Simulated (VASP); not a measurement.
Consider the following.

```xyz
8
Lattice="5.5575 -0.0566 -0.0188 0.8643 5.7614 0.0059 1.6052 2.4006 7.9369" Properties=species:S:1:pos:R:3 pbc="T T T"
I      1.3050     0.4381     1.4627
I      6.7220     7.6673     6.4613
Cl     5.6763     4.3950     1.0727
Cl     2.3508     3.7104     6.8513
Cl     2.5434     5.3123     3.6326
Cl     5.4836     2.7931     4.2914
Cl     4.9408     6.0912     6.3079
Cl     3.0862     2.0141     1.6161
```

Method: r2SCAN meta-GGA, VASP's PBE PAW potentials (set 64) (plane waves; VASP 6.6.1). Settings: 400 eV cut-off, 5×5×3 Γ-centred mesh, tetrahedra with Blöchl corrections, potentials I Cl.

Unless said otherwise, spin-orbit coupling is left out, though it shifts the bands of the heavy elements here.

Give the energies of bands 19 to 32 at the high-symmetry points, in eV from the valence-band maximum.

```
band      Γ      X      Z      T      V
----  -----  -----  -----  -----  -----
19    -2.21  -2.11  -2.10  -2.20  -2.06
20    -1.94  -2.09  -1.90  -1.72  -1.96
21    -1.84  -1.74  -1.86  -1.72  -1.82
22    -1.66  -1.58  -1.64  -1.59  -1.70
23    -1.62  -1.53  -1.52  -1.51  -1.67
24    -1.57  -1.45  -1.30  -1.46  -1.18
25    -1.48  -1.30  -1.13  -1.44  -1.14
26    -1.39  -1.17  -1.11  -1.19  -1.11
27    -0.66  -0.39  -0.66  -0.89  -0.61
28    -0.54  -0.20  -0.50  -0.29   0.00
29     2.48   2.27   1.94   2.29   1.96
30     2.89   2.38   2.27   2.36   2.26
31     3.00   2.66   2.40   2.67   2.28
32     3.16   3.04   2.71   3.06   2.77
```

The gap is indirect, 1.94 eV, from the valence maximum at V to the conduction minimum at Z.

The structure comes from a measured ICl3 entry of the Crystallography Open Database, whose conditions weren't checked. It was relaxed first.
